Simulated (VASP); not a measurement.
# LaAsRuO: convergence with the SCF threshold and speed settings, part 2 of 4

A convergence test on LaAsRuO: the SCF threshold and speed settings. The series runs use PBE. The start is a computed cell from the Materials Project.

VASP 6.6.1; PBE, no spin polarisation; plane waves and PAW (La, As, Ru_pv, O).

Still holding for the runs below: This run has no spin polarisation, although Ru can carry a moment. The k-mesh is coarse for a metal.

So far. Step 5 (SCF threshold: EDIFF = 1E-05): Against the run before the energy stays within 0.01 meV an atom; the pressure moves by -0.07 GPa, after 15 cycles in 35 s.

## (6) SCF threshold: EDIFF = 1E-06

Input file INCAR:

```
SYSTEM = LaAsRuO
PREC = Accurate
ENCUT = 520
EDIFF = 1E-06
NELM = 100
ISMEAR = -1
SIGMA = 0.05
LREAL = .FALSE.
ALGO = Normal
GGA = PE
NBANDS = 44
LASPH = .TRUE.
LORBIT = 11
LWAVE = .FALSE.
LCHARG = .FALSE.
KPAR = 8
ISIF = 2
```

Input file POSCAR:

```
LaAsRuO
1.0
    4.1875720000      0.0000000000      0.0000000000
    0.0000000000      4.1875720000      0.0000000000
    0.0000000000      0.0000000000      9.1158540000
La As Ru O
2 2 2 2
Direct
    0.0000000000      0.5000000000      0.7898370000
    0.5000000000      0.0000000000      0.2101630000
    0.0000000000      0.5000000000      0.4451850000
    0.5000000000      0.0000000000      0.5548150000
    0.0000000000      0.0000000000      0.0000000000
    0.5000000000      0.5000000000      0.0000000000
    0.0000000000      0.0000000000      0.5000000000
    0.5000000000      0.5000000000      0.5000000000
```

Input file KPOINTS:

```
Automatic mesh
0
Gamma
6 6 3
0 0 0
```

The projector-augmented-wave data sets are La, As, Ru_pv and O (PBE family, release 64).

Run with:

```console
> mpirun -np 8 vasp_std
```

Log:

```text
[... set-up lines as in an earlier step ...]
 entering main loop
       N       E                     dE             d eps       ncg     rms          rms(c)
[... 13 cycles as in an earlier step ...]
DAV:  14    -0.488380434857E+02   -0.12857E-04   -0.85413E-05  3112   0.564E-02    0.122E-02
DAV:  15    -0.488380436611E+02   -0.17542E-06   -0.27166E-05  3352   0.249E-02    0.427E-03
DAV:  16    -0.488380433911E+02    0.27000E-06   -0.21936E-06  1712   0.987E-03
   1 F= -.48838043E+02 E0= -.48814341E+02  d E =-.474044E-01
```

Wall time 38 s (8 MPI ranks of Intel Xeon Platinum 8259CL at 2.50GHz (Skylake/Cascade Lake), shared host); peak memory 3 GiB.

Parts of OUTCAR (step 6):

```text
  Total        0.1014166      0.1014166     -0.0664126      0.0000000      0.0000000      0.0000000
  in kB        1.0164772      1.0164772     -0.6656393      0.0000000      0.0000000      0.0000000
  external PRESSURE =       0.4557717 kB  Pullay stress =       0.0000000 kB

 POSITION                                       TOTAL-FORCE (eV/Angst)
 -----------------------------------------------------------------------------------
      0.00000      2.09379      7.20004        -0.000000     -0.000000      0.135640
      2.09379      0.00000      1.91582         0.000000      0.000000     -0.135640
      0.00000      2.09379      4.05824         0.000000     -0.000000     -0.239020
      2.09379      0.00000      5.05761         0.000000     -0.000000      0.239020
      0.00000      0.00000      0.00000         0.000000     -0.000000      0.000000
      2.09379      2.09379      0.00000        -0.000000      0.000000      0.000000
      0.00000      0.00000      4.55793         0.000000     -0.000000      0.000000
      2.09379      2.09379      4.55793         0.000000      0.000000      0.000000
 -----------------------------------------------------------------------------------
    total drift:                                0.000000     -0.000000     -0.000000

  FREE ENERGIE OF THE ION-ELECTRON SYSTEM (eV)
  ---------------------------------------------------
  free  energy   TOTEN  =       -48.8380433911 eV

  energy  without entropy=      -48.7906390043  energy(sigma->0) =      -48.81434120

[... 2 parts as in an earlier step ...]

[... 1 further part left out ...]
[key lines of the parts left out:]
E-fermi :   7.3241
```

Against the run before the energy stays within 0.01 meV an atom; the pressure moves by +0.01 GPa, after 16 cycles in 38 s.

## (7) SCF threshold: EDIFF = 1E-08

INCAR: that of step 6 with these lines changed.

```diff
@@ -3,3 +3,3 @@
 ENCUT = 520
-EDIFF = 1E-06
+EDIFF = 1E-08
 NELM = 100
```

POSCAR is that of step 6.

KPOINTS is that of step 6.

Run with:

```console
> mpirun -np 8 vasp_std
```

Log:

```text
[... set-up lines as in an earlier step ...]
 entering main loop
       N       E                     dE             d eps       ncg     rms          rms(c)
[... 14 cycles as in an earlier step ...]
DAV:  15    -0.488380436665E+02   -0.18080E-06   -0.27218E-05  3408   0.249E-02    0.427E-03
DAV:  16    -0.488380434818E+02    0.18473E-06   -0.30338E-06  3224   0.967E-03    0.140E-03
DAV:  17    -0.488380434487E+02    0.33089E-07   -0.44818E-07  3232   0.339E-03    0.660E-04
DAV:  18    -0.488380434011E+02    0.47579E-07   -0.68217E-08  2344   0.152E-03    0.218E-04
DAV:  19    -0.488380434339E+02   -0.32765E-07   -0.46615E-09  1248   0.912E-04    0.111E-04
DAV:  20    -0.488380434317E+02    0.21764E-08   -0.29127E-09  1168   0.566E-04
   1 F= -.48838043E+02 E0= -.48814343E+02  d E =-.474000E-01
```

It took 44 s on 8 MPI ranks; peak memory 3 GiB.

OUTCAR, selected parts (step 7):

```text
  Total        0.0991623      0.0991623     -0.0697506      0.0000000      0.0000000      0.0000000
  in kB        0.9938833      0.9938833     -0.6990957      0.0000000      0.0000000      0.0000000
  external PRESSURE =       0.4295570 kB  Pullay stress =       0.0000000 kB

 POSITION                                       TOTAL-FORCE (eV/Angst)
 -----------------------------------------------------------------------------------
      0.00000      2.09379      7.20004         0.000000      0.000000      0.136510
      2.09379      0.00000      1.91582        -0.000000      0.000000     -0.136510
      0.00000      2.09379      4.05824        -0.000000      0.000000     -0.239178
      2.09379      0.00000      5.05761        -0.000000     -0.000000      0.239178
      0.00000      0.00000      0.00000        -0.000000     -0.000000      0.000000
      2.09379      2.09379      0.00000        -0.000000      0.000000      0.000000
      0.00000      0.00000      4.55793        -0.000000     -0.000000      0.000000
      2.09379      2.09379      4.55793         0.000000      0.000000      0.000000
 -----------------------------------------------------------------------------------
    total drift:                                0.000000     -0.000000     -0.000000

  FREE ENERGIE OF THE ION-ELECTRON SYSTEM (eV)
  ---------------------------------------------------
  free  energy   TOTEN  =       -48.8380434317 eV

  energy  without entropy=      -48.7906434435  energy(sigma->0) =      -48.81434344

[... 2 parts as in an earlier step ...]

[... 1 further part left out ...]
[key lines of the parts left out:]
E-fermi :   7.3241
```

Against the run before the energy stays within 0.01 meV an atom and the pressure within 0.01 GPa, after 20 cycles in 44 s.

## (8) The SCF threshold series as a table

This step: convergence of PBE results with the threshold; plane waves and PAW (VASP 6.6.1).

Derived from the runs above.

Differences are taken from the run with EDIFF = 1E-08. Results of the series, by row:

```csv
setting,status,energy less the reference (meV/atom),pressure (GPa),largest force difference (meV/Å),SCF cycles,wall time (s)
EDIFF = 0.01,converged,0.1646,-0.07298,153.8,11,27
EDIFF = 0.001,converged,0.02632,0.06644,1.345,12,28
EDIFF = 1E-04,converged,0.001721,0.1065,12.97,13,31
EDIFF = 1E-05,converged,9.74e-4,0.03737,3.937,15,35
EDIFF = 1E-06,converged,2.80e-4,0.04558,0.87,16,38
EDIFF = 1E-08,converged,0,0.04296,0,20,44
```

## (9) Speed settings: KPAR = 1, NCORE = 1

This step: PBE, no spin polarisation; plane waves and PAW (La, As, Ru_pv, O) (VASP 6.6.1).

KPAR splits the ranks over k-points and NCORE shares a band among ranks; these and NSIM or LPLANE change the time, not the physics, while LREAL, PREC, ALGO and ISYM can move both.

INCAR: that of step 7 with these lines changed.

```diff
@@ -3,3 +3,3 @@
 ENCUT = 520
-EDIFF = 1E-08
+EDIFF = 1E-06
 NELM = 100
@@ -15,3 +15,4 @@
 LCHARG = .FALSE.
-KPAR = 8
+KPAR = 1
+NCORE = 1
 ISIF = 2
```

POSCAR is that of step 7.

KPOINTS is that of step 7.

Run with:

```console
> mpirun -np 8 vasp_std
```

Log:

```text
[banner, memory and clock lines left out]
running    8 mpi-ranks, on    1 nodes
 distrk:  each k-point on    8 cores,    1 groups
 distr:  one band on    1 cores,    8 groups

 POSCAR found type information on POSCAR LaAsRuO
 POSCAR found :  4 types and       8 ions
 [... a notice as in an earlier step ...]

 LDA part: xc-table for (Slater+PW92), standard interpolation
|                                                                             |
|           W    W    AA    RRRRR   N    N  II  N    N   GGGG   !!!           |
|           W    W   A  A   R    R  NN   N  II  NN   N  G    G  !!!           |
|           W    W  A    A  R    R  N N  N  II  N N  N  G       !!!           |
|           W WW W  AAAAAA  RRRRR   N  N N  II  N  N N  G  GGG   !            |
|           WW  WW  A    A  R   R   N   NN  II  N   NN  G    G                |
|           W    W  A    A  R    R  N    N  II  N    N   GGGG   !!!           |
|                                                                             |
|     The number of bands has been changed from the values supplied in        |
|     The orbitals not found in the WAVECAR file will be initialized with     |
|     random numbers, which is usually adequate. For correlated               |
|     calculations, however, you should redo the groundstate calculation.     |
|     I found NBANDS = 44. Now, NBANDS = 48.                                  |
|                                                                             |

 POSCAR, INCAR and KPOINTS ok, starting setup
 FFT: planning ... GRIDC
 FFT: planning ... GRID_SOFT
 FFT: planning ... GRID
 WAVECAR not read
 entering main loop
       N       E                     dE             d eps       ncg     rms          rms(c)
DAV:   1     0.933148814887E+03    0.93315E+03   -0.30642E+04  2080   0.210E+03
DAV:   2     0.130043997466E+03   -0.80310E+03   -0.75858E+03  2184   0.465E+02
DAV:   3    -0.256615591192E+02   -0.15571E+03   -0.14658E+03  2776   0.202E+02
DAV:   4    -0.510536110685E+02   -0.25392E+02   -0.24119E+02  3456   0.660E+01
DAV:   5    -0.534249270549E+02   -0.23713E+01   -0.23122E+01  3624   0.205E+01    0.132E+01
DAV:   6    -0.508603875447E+02    0.25645E+01   -0.78138E+01  3040   0.181E+01    0.126E+01
DAV:   7    -0.496343258727E+02    0.12261E+01   -0.29163E+01  3192   0.231E+01    0.754E+00
DAV:   8    -0.488542090436E+02    0.78012E+00   -0.72975E+00  3408   0.105E+01    0.303E+00
DAV:   9    -0.488574438851E+02   -0.32348E-02   -0.96523E-01  3272   0.423E+00    0.137E+00
DAV:  10    -0.488387546360E+02    0.18689E-01   -0.18447E-01  3288   0.255E+00    0.484E-01
DAV:  11    -0.488371535704E+02    0.16011E-02   -0.37642E-02  3448   0.830E-01    0.281E-01
DAV:  12    -0.488379798124E+02   -0.82624E-03   -0.59920E-03  3264   0.475E-01    0.717E-02
DAV:  13    -0.488380227291E+02   -0.42917E-04   -0.94156E-04  3656   0.158E-01    0.465E-02
DAV:  14    -0.488380438430E+02   -0.21114E-04   -0.16122E-04  3040   0.636E-02    0.141E-02
DAV:  15    -0.488380433651E+02    0.47791E-06   -0.32918E-05  3448   0.328E-02    0.699E-03
DAV:  16    -0.488380437550E+02   -0.38989E-06   -0.59439E-06  2496   0.133E-02
   1 F= -.48838044E+02 E0= -.48814338E+02  d E =-.474115E-01
```

Wall time 33 s (8 MPI ranks); peak memory 1.5 GiB; 4 min of CPU time.

Parts of OUTCAR (step 9):

```text
   k-points           NKPTS =     20   k-points in BZ     NKDIM =     20   number of bands    NBANDS=     48

   NELECT =      72.0000    total number of electrons

 E-fermi :   7.3242

 k-point     1 :       0.0000    0.0000    0.0000
  band No.  band energies     occupation
    ...
     31       5.5713      2.00000
     32       6.5716      2.00000
     33       6.8398      1.99988
     34       7.0510      1.99157
     35       7.0510      1.99157
     36       7.7591      0.00033
     37       8.7195      0.00000
     38       8.9040      0.00000
     39       9.3064      0.00000
     40       9.5567      0.00000
    ...

  Total        0.1010427      0.1010427     -0.0620920      0.0000000      0.0000000      0.0000000
  in kB        1.0127301      1.0127301     -0.6223356      0.0000000      0.0000000      0.0000000
  external PRESSURE =       0.4677082 kB  Pullay stress =       0.0000000 kB

 POSITION                                       TOTAL-FORCE (eV/Angst)
 -----------------------------------------------------------------------------------
      0.00000      2.09379      7.20004         0.000000      0.000000      0.136403
      2.09379      0.00000      1.91582         0.000000      0.000000     -0.136403
      0.00000      2.09379      4.05824         0.000000     -0.000000     -0.239076
      2.09379      0.00000      5.05761         0.000000     -0.000000      0.239076
      0.00000      0.00000      0.00000         0.000000      0.000000     -0.000000
      2.09379      2.09379      0.00000        -0.000000     -0.000000     -0.000000
      0.00000      0.00000      4.55793         0.000000      0.000000     -0.000000
      2.09379      2.09379      4.55793         0.000000      0.000000     -0.000000
 -----------------------------------------------------------------------------------
    total drift:                                0.000000     -0.000000     -0.000000

  FREE ENERGIE OF THE ION-ELECTRON SYSTEM (eV)
  ---------------------------------------------------
  free  energy   TOTEN  =       -48.8380437550 eV

  energy  without entropy=      -48.7906322374  energy(sigma->0) =      -48.81433800

[... 8 parts as in an earlier step ...]

[... 8 further parts left out ...]
```

Numbers from this step:

```
electronic steps : 16
bands            : 48
pressure         : 0.04677 GPa
```

The series starts at -6.1018 eV an atom and 0.05 GPa, after 16 cycles in 33 s.

## (10) Speed settings: KPAR = 1, NCORE = 2

INCAR: that of step 9 with these lines changed.

```diff
@@ -16,3 +16,3 @@
 KPAR = 1
-NCORE = 1
+NCORE = 2
 ISIF = 2
```

POSCAR is that of step 9.

KPOINTS is that of step 9.

Run with:

```console
> mpirun -np 8 vasp_std
```

Log:

```text
[banner, memory and clock lines left out]
running    8 mpi-ranks, on    1 nodes
[...]
LDA part: xc-table for (Slater+PW92), standard interpolation
 POSCAR, INCAR and KPOINTS ok, starting setup
[...]
entering main loop
       N       E                     dE             d eps       ncg     rms          rms(c)
DAV:   1     0.978268513777E+03    0.97827E+03   -0.30933E+04  1904   0.230E+03
DAV:   2     0.151443481231E+03   -0.82683E+03   -0.80190E+03  2076   0.493E+02
DAV:   3    -0.130267608053E+02   -0.16447E+03   -0.15903E+03  2640   0.235E+02
DAV:   4    -0.486733698739E+02   -0.35647E+02   -0.34051E+02  3244   0.739E+01
[...]
DAV:  14    -0.488380434864E+02   -0.12858E-04   -0.85413E-05  3112   0.564E-02    0.122E-02
DAV:  15    -0.488380436611E+02   -0.17472E-06   -0.27166E-05  3352   0.249E-02    0.427E-03
DAV:  16    -0.488380433907E+02    0.27040E-06   -0.21936E-06  1712   0.987E-03
   1 F= -.48838043E+02 E0= -.48814341E+02  d E =-.474044E-01
```

Elapsed: 29 s, on 8 MPI ranks; peak memory 1.3 GiB; 3.6 min of CPU time.

From OUTCAR (step 10):

```text
  Total        0.1014166      0.1014166     -0.0664125      0.0000000     -0.0000000      0.0000000
  in kB        1.0164775      1.0164775     -0.6656385      0.0000000     -0.0000000      0.0000000
  external PRESSURE =       0.4557721 kB  Pullay stress =       0.0000000 kB

 POSITION                                       TOTAL-FORCE (eV/Angst)
 -----------------------------------------------------------------------------------
      0.00000      2.09379      7.20004         0.000000      0.000000      0.135640
      2.09379      0.00000      1.91582         0.000000     -0.000000     -0.135640
      0.00000      2.09379      4.05824         0.000000      0.000000     -0.239020
      2.09379      0.00000      5.05761         0.000000     -0.000000      0.239020
      0.00000      0.00000      0.00000         0.000000     -0.000000      0.000000
      2.09379      2.09379      0.00000         0.000000      0.000000      0.000000
      0.00000      0.00000      4.55793         0.000000      0.000000      0.000000
      2.09379      2.09379      4.55793         0.000000     -0.000000      0.000000
 -----------------------------------------------------------------------------------
    total drift:                                0.000000     -0.000000     -0.000000

  FREE ENERGIE OF THE ION-ELECTRON SYSTEM (eV)
  ---------------------------------------------------
  free  energy   TOTEN  =       -48.8380433907 eV

  energy  without entropy=      -48.7906390038  energy(sigma->0) =      -48.81434120

[... 2 parts as in an earlier step ...]

[... 1 further part left out ...]
[key lines of the parts left out:]
E-fermi :   7.3241
```

Against the first of the series the energy stays within 0.01 meV an atom and the pressure within 0.01 GPa, after 16 cycles in 29 s.

## (11) Speed settings: KPAR = 1, NCORE = 8

INCAR: that of step 10 with these lines changed.

```diff
@@ -16,3 +16,3 @@
 KPAR = 1
-NCORE = 2
+NCORE = 8
 ISIF = 2
```

POSCAR is that of step 10.

KPOINTS is that of step 10.

Run with:

```console
> mpirun -np 8 vasp_std
```

Log:

```text
[banner, memory and clock lines left out]
running    8 mpi-ranks, on    1 nodes
[...]
[... a notice as in an earlier step ...]

 LDA part: xc-table for (Slater+PW92), standard interpolation
 POSCAR, INCAR and KPOINTS ok, starting setup
[...]
entering main loop
       N       E                     dE             d eps       ncg     rms          rms(c)
DAV:   1     0.978268513780E+03    0.97827E+03   -0.30933E+04  1904   0.230E+03
[... 1 cycle as in an earlier step ...]
DAV:   3    -0.130267608054E+02   -0.16447E+03   -0.15903E+03  2640   0.235E+02
DAV:   4    -0.486733698726E+02   -0.35647E+02   -0.34051E+02  3244   0.739E+01
DAV:   5    -0.532247388547E+02   -0.45514E+01   -0.44659E+01  3360   0.276E+01    0.131E+01
DAV:   6    -0.508637517678E+02    0.23610E+01   -0.83585E+01  2648   0.209E+01    0.126E+01
DAV:   7    -0.496175352857E+02    0.12462E+01   -0.30903E+01  3024   0.262E+01    0.744E+00
DAV:   8    -0.488628659108E+02    0.75467E+00   -0.73623E+00  3264   0.115E+01    0.302E+00
DAV:   9    -0.488571018546E+02    0.57641E-02   -0.89653E-01  3096   0.432E+00    0.120E+00
DAV:  10    -0.488382000112E+02    0.18902E-01   -0.15998E-01  3112   0.243E+00    0.444E-01
DAV:  11    -0.488375616174E+02    0.63839E-03   -0.33559E-02  3088   0.754E-01    0.263E-01
[... 1 cycle as in an earlier step ...]
DAV:  13    -0.488380306286E+02   -0.63825E-04   -0.54255E-04  3168   0.113E-01    0.352E-02
DAV:  14    -0.488380434867E+02   -0.12858E-04   -0.85413E-05  3112   0.564E-02    0.122E-02
DAV:  15    -0.488380436618E+02   -0.17510E-06   -0.27166E-05  3352   0.249E-02    0.427E-03
DAV:  16    -0.488380433920E+02    0.26985E-06   -0.21936E-06  1712   0.987E-03
   1 F= -.48838043E+02 E0= -.48814341E+02  d E =-.474044E-01
```

The job ended after 28 s (8 MPI ranks; peak memory 1.2 GiB; 3.3 min of CPU time).

Parts of OUTCAR (step 11):

```text
  Total        0.1014166      0.1014166     -0.0664125      0.0000000      0.0000000      0.0000000
  in kB        1.0164774      1.0164774     -0.6656385      0.0000000      0.0000000      0.0000000
  external PRESSURE =       0.4557721 kB  Pullay stress =       0.0000000 kB

 POSITION                                       TOTAL-FORCE (eV/Angst)
 -----------------------------------------------------------------------------------
      0.00000      2.09379      7.20004         0.000000     -0.000000      0.135640
      2.09379      0.00000      1.91582         0.000000     -0.000000     -0.135640
      0.00000      2.09379      4.05824         0.000000     -0.000000     -0.239020
      2.09379      0.00000      5.05761         0.000000     -0.000000      0.239020
      0.00000      0.00000      0.00000         0.000000      0.000000      0.000000
      2.09379      2.09379      0.00000         0.000000     -0.000000      0.000000
      0.00000      0.00000      4.55793         0.000000      0.000000      0.000000
      2.09379      2.09379      4.55793         0.000000     -0.000000      0.000000
 -----------------------------------------------------------------------------------
    total drift:                                0.000000     -0.000000     -0.000000

  FREE ENERGIE OF THE ION-ELECTRON SYSTEM (eV)
  ---------------------------------------------------
  free  energy   TOTEN  =       -48.8380433920 eV

  energy  without entropy=      -48.7906390051  energy(sigma->0) =      -48.81434120

[... 2 parts as in an earlier step ...]

[... 1 further part left out ...]
[key lines of the parts left out:]
E-fermi :   7.3241
```

Against the first of the series the energy stays within 0.01 meV an atom and the pressure within 0.01 GPa, after 16 cycles in 28 s.

(Continued in part 3 of 4.)

[Lines on the potential files, build, host, timing and source positions are cut from VASP's logs without a mark.]

[Logs are printed without paths, hosts, clocks, repeated set-up lines and the standing remarks that a program may print on its own settings, such as how far it seeks lower states.]

[Hosts, paths, dates, database ids (printed as entryN), source tags and the programs' standing remarks are cut or masked in the printed files.]

[A measured line is paired with the nearest computed mode of its activity, which favours agreement.]

[In band tables of VASP the shares of atoms and orbitals are scaled to a sum of 1 inside the atoms' spheres.]
